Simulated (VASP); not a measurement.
# Mo2Ru (Fm-3m) in VASP: notebook

Runs on Mo2Ru. Level: PBE. Tasks: single point, relaxation of cell and atoms.

All numbers are computed with VASP 6.6.1; they aren't measurements. Logs are shortened: lines on timing, memory, paths and dates and some standing lists are left out, and cuts for length are marked.

## 1. The cell of the first run

Symmetry: Fm-3m, No. 225, cubic system. The conventional cell has a = 5.497 Å, b = 5.497 Å, c = 5.497 Å, α = 90.00°, β = 90.00°, γ = 90.00°. Within 3.1 Å of Mo (site symmetry -43m) lie 4 Ru at 2.38 Å and 6 Mo at 2.75 Å. Within 3.1 Å of Ru (site symmetry m-3m) lie 8 Mo at 2.38 Å.

## 2. Single point, PBE

File INCAR:

```
SYSTEM = Mo2Ru
  ALGO = Normal
  EDIFF = 1E-6
  ENCUT = 500
  GGA = PE
  GGA_COMPAT = .FALSE.
  ISIF = 2
  ISMEAR = 0
  LASPH = .TRUE.
  LCHARG = .FALSE.
  LREAL = .FALSE.
  LWAVE = .FALSE.
  NBANDS = 28
  NELM = 120
  PREC = Accurate
  SIGMA = 0.1
```

File KPOINTS:

```
k-points
0
G
  6 6 6
  0 0 0
```

File POSCAR:

```
Mo2Ru
1.0
    0.0000000000      2.7485217117      2.7485217117
    2.7485217117      0.0000000000      2.7485217117
    2.7485217117      2.7485217117      0.0000000000
Mo Ru
2 1
Direct
    0.2500000000      0.2500000000      0.2500000000
    0.7500000000      0.7500000000      0.7500000000
    0.0000000000      0.0000000000      0.0000000000
```

Potentials or basis: VASP PAW PBE potentials, release 64 (Mo_sv, Ru_pv).

Run with:

```bash
$ cat potpaw_PBE.64/Mo_sv/POTCAR potpaw_PBE.64/Ru_pv/POTCAR > POTCAR
$ mpirun -np 1 vasp_std > vasp.out
```

OUTCAR:

```text
SYSTEM = Mo2Ru
   EDIFF = 1E-6
   ENCUT = 500
   GGA = PE
   ISIF = 2
   ISMEAR = 0
   LASPH = .TRUE.
   LREAL = .FALSE.
   NELM = 120
   PREC = Accurate

 ion  position               nearest neighbor table
   1  0.250  0.250  0.250-   3 2.38   3 2.38   3 2.38   3 2.38   2 2.75   2 2.75   2 2.75   2 2.75
                             2 2.75   2 2.75
   2  0.750  0.750  0.750-   3 2.38   3 2.38   3 2.38   3 2.38   1 2.75   1 2.75   1 2.75   1 2.75
                             1 2.75   1 2.75
   3  0.000  0.000  0.000-   2 2.38   2 2.38   2 2.38   1 2.38   2 2.38   1 2.38   1 2.38   1 2.38

  LATTYP: Found a face centered cubic cell.
 ALAT       =     5.4970434234

  Lattice vectors:

 A1 = (   0.0000000000,   2.7485217117,   2.7485217117)
 A2 = (   2.7485217117,   0.0000000000,   2.7485217117)
 A3 = (   2.7485217117,   2.7485217117,   0.0000000000)

Analysis of symmetry for initial positions (statically):
=====================================================================
 Subroutine PRICEL returns:
 Original cell was already a primitive cell.

 Routine SETGRP: Setting up the symmetry group for a
 face centered cubic supercell.

 Subroutine GETGRP returns: Found 48 space group operations
 (whereof 48 operations were pure point group operations)
 out of a pool of 48 trial point group operations.

The static configuration has the point symmetry O_h .

Analysis of symmetry for dynamics (positions and initial velocities):
=====================================================================
 Subroutine PRICEL returns:
 Original cell was already a primitive cell.

 Routine SETGRP: Setting up the symmetry group for a
 face centered cubic supercell.

 Subroutine GETGRP returns: Found 48 space group operations
 (whereof 48 operations were pure point group operations)
 out of a pool of 48 trial point group operations.

The dynamic configuration has the point symmetry O_h .

 Subroutine INISYM returns: Found 48 space group operations
 (whereof 48 operations are pure point group operations),
 and found     1 'primitive' translations

----------------------------------------------------------------------------------------

                                     Primitive cell

  volume of cell :      41.5267

  direct lattice vectors                    reciprocal lattice vectors
[... 76 lines left out ...]
   LSORBIT =      F    spin-orbit coupling
   LASPH  =      T    aspherical Exc in radial PAW
   ENCUT  =  500.0 eV  36.75 Ry    6.06 a.u.   7.09  7.09  7.09*2*pi/ulx,y,z
   NELM   =    120;   NELMIN=  2; NELMDL= -5     # of ELM steps
   EDIFF  = 0.1E-05   stopping-criterion for ELM
   LREAL  =      F    real-space projection
   EDIFFG = 0.1E-04   stopping-criterion for IOM
   NSW    =      0    number of steps for IOM
   IBRION =     -1    ionic relax: 0-MD 1-quasi-New 2-CG
   NFREE  =      0    steps in history (QN), initial steepest desc. (CG)
   ISIF   =      2    stress and relaxation
   ISYM   =      2    0-nonsym 1-usesym 2-fastsym
   POTIM  = 0.5000    time-step for ionic-motion
   TEBEG  =    0.0;   TEEND  =   0.0 temperature during run
   PSTRESS=    0.0 pullay stress
   NELECT =      42.0000    total number of electrons
   NUPDOWN=      -1.0000    fix difference up-down
   EMIN   =  10.00;   EMAX   =-10.00  energy-range for DOS
   EFERMI =   0.00;   METHOD = LEGACY
   ISMEAR =     0;   SIGMA  =   0.10  broadening in eV -4-tet -1-fermi 0-gaus
   EFERMI_NEDOS =   21; number of points for ismear=-14 and -15
   IALGO  =     38    algorithm
   IMIX   =      4    mixing-type and parameters
     AMIX     =   0.40;   BMIX     =  1.00
     AMIX_MAG =   1.60;   BMIX_MAG =  1.00
  volume/ion in A,a.u.               =      13.84        93.41
  Fermi-wavevector in a.u.,A,eV,Ry     =   1.643295  3.105376 36.741405  2.700417
  Thomas-Fermi vector in A             =   2.733453
   LORBIT       =      0    0 simple, 1 ext, 2 COOP (PROOUT), +10 PAW based schemes
   GGA     = PE    functional components
   LHFCALC =     F    Hartree Fock is set to
   AEXX    =    0.0000 exact exchange contribution
   IVDW    =     0    specifies the selected vdW correction
   LEPSILON=     F    determine dielectric tensor
   LRPA    =     F    only Hartree local field effects (RPA)
 non-spin polarized calculation
 Gauss-broadening in eV      SIGMA  =   0.10
  energy-cutoff  :      500.00
  volume of cell :       41.53
 maximum number of plane-waves:      1067
   NGX = 15   NGY = 15   NGZ = 15

 number of electron      42.0000009 magnetization

 Free energy of the ion-electron system (eV)
  ---------------------------------------------------
  ext. energy  EPLUGINS =         0.00000000
  ---------------------------------------------------
  free energy    TOTEN  =       -26.24673968 eV

  energy without entropy =      -26.23087196  energy(sigma->0) =      -26.23880582

 E-fermi :  14.0989     XC(G=0): -13.8178

 val. band max:       14.0336530064   @ k =   0.5000   0.3333   0.1667
 cond. band min:      14.1520884137   @ k =  -0.3333   0.3333   0.1667
 fundamental gap:      0.1184354074
 Fermi energy:        14.0989387207

 k-point     1 :       0.0000    0.0000    0.0000
  band No.  band energies     occupation
      1     -46.8517      2.00000
      2     -46.5269      2.00000
      3     -29.7376      2.00000
      4     -29.7376      2.00000
      5     -29.7376      2.00000
      6     -21.3553      2.00000
[... 485 lines left out ...]
     27      17.9247      0.00000
     28      18.8929      0.00000

------------------------ aborting loop because EDIFF is reached ----------------------------------------

  FORCE on cell =-STRESS in cart. coord.  units (eV):
  Direction    XX          YY          ZZ          XY          YZ          ZX
  --------------------------------------------------------------------------------------
  -------------------------------------------------------------------------------------
  Total       23.1589096     23.1589096     23.1589096     -0.0000000     -0.0000000      0.0000000
  in kB      893.5136239    893.5136239    893.5136239     -0.0000000     -0.0000000      0.0000000
  external PRESSURE =     893.5136239 kB  Pullay stress =       0.0000000 kB

 VOLUME and BASIS-vectors are now :
 -----------------------------------------------------------------------------
  energy-cutoff  :      500.00
  volume of cell :       41.53
      direct lattice vectors                 reciprocal lattice vectors
     0.000000000  2.748521712  2.748521712    -0.181915972  0.181915972  0.181915972
     2.748521712  0.000000000  2.748521712     0.181915972 -0.181915972  0.181915972
     2.748521712  2.748521712  0.000000000     0.181915972  0.181915972 -0.181915972

 POSITION                                       TOTAL-FORCE (eV/Angst)
 -----------------------------------------------------------------------------------
      1.37426      1.37426      1.37426         0.000000      0.000000      0.000000
      4.12278      4.12278      4.12278        -0.000000     -0.000000     -0.000000
      0.00000      0.00000      0.00000         0.000000     -0.000000     -0.000000
 -----------------------------------------------------------------------------------
    total drift:                                0.000000      0.000000      0.000000

  FREE ENERGIE OF THE ION-ELECTRON SYSTEM (eV)
  ---------------------------------------------------
  free  energy   TOTEN  =       -26.2467396837 eV

  energy  without entropy=      -26.2308719613  energy(sigma->0) =      -26.23880582
```

OSZICAR:

```text
N       E                     dE             d eps       ncg     rms          rms(c)
DAV:   1     0.493172684915E+03    0.49317E+03   -0.25444E+04   896   0.157E+03
DAV:   2    -0.136177322398E+02   -0.50679E+03   -0.49625E+03   972   0.504E+02
DAV:   3    -0.270977071861E+02   -0.13480E+02   -0.13075E+02  1040   0.864E+01
DAV:   4    -0.272559190259E+02   -0.15821E+00   -0.15790E+00  1000   0.836E+00
DAV:   5    -0.272581599614E+02   -0.22409E-02   -0.22409E-02  1000   0.988E-01    0.352E+01
DAV:   6    -0.264326060197E+02    0.82555E+00   -0.15707E+00   932   0.984E+00    0.153E+01
DAV:   7    -0.263102583608E+02    0.12235E+00   -0.70598E-01   940   0.743E+00    0.312E+00
DAV:   8    -0.262533209372E+02    0.56937E-01   -0.18070E-01   948   0.383E+00    0.139E+00
DAV:   9    -0.262466623435E+02    0.66586E-02   -0.14773E-02   960   0.106E+00    0.268E-01
DAV:  10    -0.262467135184E+02   -0.51175E-04   -0.92090E-04  1092   0.246E-01    0.641E-02
DAV:  11    -0.262467425729E+02   -0.29055E-04   -0.15993E-04   972   0.963E-02    0.566E-02
DAV:  12    -0.262467404724E+02    0.21005E-05   -0.25554E-05  1012   0.393E-02    0.466E-03
DAV:  13    -0.262467396837E+02    0.78869E-06   -0.67027E-07   560   0.675E-03
   1 F= -.26246740E+02 E0= -.26238806E+02  d E =-.158677E-01
```

Run time: 22 s. Hardware: 1 thread of Intel Xeon 8481C, shared host; peak memory 0.16 GiB.

Results:

| Item | Value |
| --- | --- |
| Free energy | -26.2467 eV |
| Pressure | 89.4 GPa |
| Band gap on the k mesh | zero (bands 21 and 22 overlap by 1.81 eV) |

Levels at points of the mesh, in eV from the Fermi level:
```tsv
k point	band 17	band 18	band 19	band 20	band 21	band 22	band 23	band 24
(0.00, 0.00, 0.00)	-3.76	-3.65	-3.65	-3.65	1.34	1.34	3.44	3.44
(0.50, 0.00, 0.00)	-3.98	-3.95	-1.60	-1.60	-0.45	-0.45	1.04	1.70
(0.50, 0.50, 0.00)	-3.76	-3.21	-2.41	-0.32	-0.32	1.27	2.13	2.38
```

Caveat: the cell stands under pressure.

## 3. Relaxation of cell and atoms, PBE

This run uses another cell than the first one, of 17.78 Å³/atom.

File INCAR:

```
  PREC = Accurate
  ENCUT = 500
  EDIFF = 1E-7
  ISMEAR = 0
  SIGMA = 0.1
  LREAL = F
  LASPH = T
  NELM = 120
  ALGO = Normal
  ISIF = 3
  LWAVE = F
  LCHARG = F
  GGA = PE
  IBRION = 2
  NSW = 100
  EDIFFG = -0.01
  GGA_COMPAT = F
  NELMIN = 4
```

File KPOINTS:

```
regular mesh
0
Gamma
  12 12 12
```

File POSCAR:

```
Mo2Ru
1.0
    0.0000000000      2.9877723404      2.9877723404
    2.9877723404      0.0000000000      2.9877723404
    2.9877723404      2.9877723404      0.0000000000
Mo Ru
2 1
Direct
    0.2500000000      0.2500000000      0.2500000000
    0.7500000000      0.7500000000      0.7500000000
    0.0000000000      0.0000000000      0.0000000000
```

Potentials or basis: VASP PAW PBE potentials, release 64 (Mo_sv, Ru_pv).

Run with:

```bash
$ cat potpaw_PBE.64/Mo_sv/POTCAR potpaw_PBE.64/Ru_pv/POTCAR > POTCAR
$ mpirun -np 1 vasp_std > vasp.out
```

OUTCAR:

```text
PREC = Accurate
   ENCUT = 500
   EDIFF = 1E-7
   ISMEAR = 0
   LREAL = F
   LASPH = T
   NELM = 120
   ISIF = 3
   GGA = PE
   IBRION = 2
   NSW = 100
   EDIFFG = -0.01
   NELMIN = 4

 ion  position               nearest neighbor table
   1  0.250  0.250  0.250-   3 2.59   3 2.59   3 2.59   3 2.59   2 2.99   2 2.99   2 2.99   2 2.99
                             2 2.99   2 2.99
   2  0.750  0.750  0.750-   3 2.59   3 2.59   3 2.59   3 2.59   1 2.99   1 2.99   1 2.99   1 2.99
                             1 2.99   1 2.99
   3  0.000  0.000  0.000-   2 2.59   1 2.59   2 2.59   1 2.59   2 2.59   2 2.59   1 2.59   1 2.59
[... 872 lines left out ...]
  --------------------------------------------------------------------------------------
  -------------------------------------------------------------------------------------
  Total        0.0153488      0.0153488      0.0153488      0.0000000      0.0000000     -0.0000000
  in kB        0.4610119      0.4610119      0.4610119      0.0000000      0.0000000     -0.0000000
  external PRESSURE =       0.4610119 kB  Pullay stress =       0.0000000 kB

 VOLUME and BASIS-vectors are now :
 -----------------------------------------------------------------------------
  energy-cutoff  :      500.00
  volume of cell :       53.34
      direct lattice vectors                 reciprocal lattice vectors
     0.000000000  2.987772340  2.987772340    -0.167348761  0.167348761  0.167348761
     2.987772340  0.000000000  2.987772340     0.167348761 -0.167348761  0.167348761
     2.987772340  2.987772340  0.000000000     0.167348761  0.167348761 -0.167348761

 POSITION                                       TOTAL-FORCE (eV/Angst)
 -----------------------------------------------------------------------------------
      1.49389      1.49389      1.49389         0.000000      0.000000      0.000000
      4.48166      4.48166      4.48166        -0.000000     -0.000000     -0.000000
      0.00000      0.00000      0.00000         0.000000      0.000000      0.000000
 -----------------------------------------------------------------------------------
    total drift:                                0.000000     -0.000000      0.000000

  FREE ENERGIE OF THE ION-ELECTRON SYSTEM (eV)
  ---------------------------------------------------
  free  energy   TOTEN  =       -28.9480870809 eV

  energy  without entropy=      -28.9301783818  energy(sigma->0) =      -28.93913273

 reached required accuracy - stopping structural energy minimisation
```

CONTCAR:

```text
Mo2Ru
   1.00000000000000
     0.0000000000000000    2.9877723403999998    2.9877723403999998
     2.9877723403999998    0.0000000000000000    2.9877723403999998
     2.9877723403999998    2.9877723403999998    0.0000000000000000
  Mo              Ru
     2     1
Direct
     0.2500000000000000    0.2500000000000000    0.2500000000000000
     0.7500000000000000    0.7500000000000000    0.7500000000000000
     0.0000000000000000    0.0000000000000000    0.0000000000000000

  0.00000000E+00  0.00000000E+00  0.00000000E+00
  0.00000000E+00  0.00000000E+00  0.00000000E+00
  0.00000000E+00  0.00000000E+00  0.00000000E+00
```

It took 60 s on 1 thread of Intel Xeon (Emerald Rapids), shared host; peak memory 0.23 GiB.

What came out:

| Property | Result |
| --- | --- |
| Free energy | -28.9481 eV |
| Pressure after relaxing | 0.0 GPa |
| Band gap on the k mesh | zero (bands 21 and 22 overlap by 1.30 eV) |

Final structure:
```
CELL_PARAMETERS angstrom
0.00000 2.98777 2.98777
2.98777 0.00000 2.98777
2.98777 2.98777 0.00000
ATOMIC_POSITIONS crystal
Mo 0.25000 0.25000 0.25000
Mo 0.75000 0.75000 0.75000
Ru 0.00000 0.00000 0.00000
```

Caveat: the relaxation stopped at its first step, so nothing moved.

## 4. Single point, PBE

This run uses another cell than the first one, of 17.76 Å³/atom.

File INCAR:

```
ALGO = Normal
EDIFF = 1E-6
ENCUT = 500
GGA = PE
GGA_COMPAT = F
ISIF = 2
ISMEAR = 0
LASPH = T
LCHARG = F
LREAL = F
LWAVE = F
NBANDS = 28
NELM = 120
PREC = Accurate
SIGMA = 0.1
```

File KPOINTS:

```
k-points
0
Gamma
  12 12 12
```

File POSCAR:

```
Mo2Ru
1.0
    0.0000000000      2.9868174280      2.9868174280
    2.9868174280      0.0000000000      2.9868174280
    2.9868174280      2.9868174280      0.0000000000
Mo Ru
2 1
Direct
    0.2500000000      0.2500000000      0.2500000000
    0.7500000000      0.7500000000      0.7500000000
    0.0000000000      0.0000000000      0.0000000000
```

Run with:

```bash
$ cat potpaw_PBE.64/Mo_sv/POTCAR potpaw_PBE.64/Ru_pv/POTCAR > POTCAR
$ mpirun -np 1 vasp_std > vasp.out
```

Wall time 66 s (1 thread of Intel Xeon 8481C, shared host); peak memory 0.23 GiB.

It converged, with:

* Free energy: -28.9480 eV
* Pressure: 0.2 GPa
* Band gap on the k mesh: zero (bands 21 and 22 overlap by 1.31 eV)

Levels at points of the mesh, in eV from the Fermi level:
```
           k point  band 18  band 19  band 20  band 21  band 22  band 23  band 24  band 25
(0.00, 0.00, 0.00)    -2.65    -2.65    -2.65     0.97     0.97     2.47     2.47     2.47
(0.50, 0.00, 0.00)    -3.01    -1.28    -1.28    -0.19    -0.19     0.48     1.25     1.25
(0.50, 0.50, 0.00)    -2.48    -2.09    -0.12    -0.12     0.96     1.78     1.78     2.72
```

## 5. Relaxation of cell and atoms, PBE

File INCAR:

```
PREC     = Accurate       # precision mode
ENCUT    = 500            # plane-wave cutoff, eV
EDIFF    = 1E-7           # SCF threshold, eV
ISMEAR   = 0              # smearing method
SIGMA    = 0.1            # smearing width, eV
LREAL    = F              # projectors in reciprocal space
LASPH    = T              # aspherical terms in the spheres
NELM     = 120            # most SCF steps
ALGO     = Normal         # electronic algorithm
ISIF     = 3              # what is computed and relaxed
LWAVE    = F              # write WAVECAR
LCHARG   = F              # write CHGCAR
GGA      = PE             # functional
IBRION   = 2              # ionic algorithm
NSW      = 90             # ionic steps
EDIFFG   = -0.04          # ionic threshold
GGA_COMPAT= F            
NELMIN   = 4
```

File KPOINTS:

```
regular mesh
0
Gamma
  6 6 6
```

File POSCAR:

```
Mo2Ru
1.0
    0.0000000000      2.7485217117      2.7485217117
    2.7485217117      0.0000000000      2.7485217117
    2.7485217117      2.7485217117      0.0000000000
Mo Ru
2 1
Direct
    0.2500000000      0.2500000000      0.2500000000
    0.7500000000      0.7500000000      0.7500000000
    0.0000000000      0.0000000000      0.0000000000
```

Run with:

```bash
$ cat potpaw_PBE.64/Mo_sv/POTCAR potpaw_PBE.64/Ru_pv/POTCAR > POTCAR
$ mpirun -np 1 vasp_std > vasp.out
```

It took 74 s on 1 thread of Intel Xeon 8481C, shared host; peak memory 0.17 GiB.

The run converged. Its results:

```
Free energy                           : -28.8988 eV
Relaxed volume                        : 17.75 Å³/atom
Relaxed cell                          : a = 4.223 Å, b = 4.223 Å, c = 4.223 Å, α = 60.00°, β = 60.00°, γ = 60.00°
Space group after relaxing (to 0.1 Å) : Fm-3m (No. 225)
Pressure after relaxing               : 0.2 GPa
Band gap on the k mesh                : zero (bands 21 and 22 overlap by 1.17 eV)
```

Final structure:
```yaml
crystal:
  lattice:
    - [0.00000, 2.98628, 2.98628]
    - [2.98628, 0.00000, 2.98628]
    - [2.98628, 2.98628, 0.00000]
  atoms:
    - { symbol: Mo, position: [0.25000, 0.25000, 0.25000] }
    - { symbol: Mo, position: [0.75000, 0.75000, 0.75000] }
    - { symbol: Ru, position: [0.00000, 0.00000, 0.00000] }
```

Levels at points of the mesh, in eV from the Fermi level:
```tsv
k point	band 19	band 20	band 21	band 22	band 23	band 24
(0.00, 0.00, 0.00)	-2.66	-2.66	0.98	0.98	2.47	2.47
(0.50, 0.00, 0.00)	-1.28	-1.28	-0.19	-0.19	0.48	1.26
(0.50, 0.50, 0.00)	-2.09	-0.12	-0.12	0.97	1.78	1.78
```

Caveat: the volume moved by over 15 % at a fixed basis, so the end points are rough.

## 6. The runs side by side

```tsv
task	cell	k mesh	gap on the mesh (eV)	pressure (GPa)
single point	a = 3.887 Å, angles 60.0°, 3 atoms	6 × 6 × 6	none	89.4
relaxation of cell and atoms	relaxed from a = 4.225 Å, angles 60.0°, 3 atoms	12 × 12 × 12	none	0.0
single point	a = 4.224 Å, angles 60.0°, 3 atoms	12 × 12 × 12	none	0.2
relaxation of cell and atoms	relaxed from a = 3.887 Å, angles 60.0°, 3 atoms	6 × 6 × 6	none	0.2
```

Alike in all rows: level PBE; potentials or basis VASP PAW PBE potentials, release 64 (Mo_sv, Ru_pv); no spin polarisation; cutoff (eV) 500; smearing gaussian 0.1 eV.

Caveats: the cell stands under pressure (at least some runs); the relaxation stopped at its first step, so nothing moved (at least some runs); the volume moved by over 15 % at a fixed basis, so the end points are rough (at least some runs).

Total energies depend on the potentials used, so only differences within one code and one set of settings carry meaning.

The gap in the log of VASP goes by the Fermi energy; the results here count the filled bands.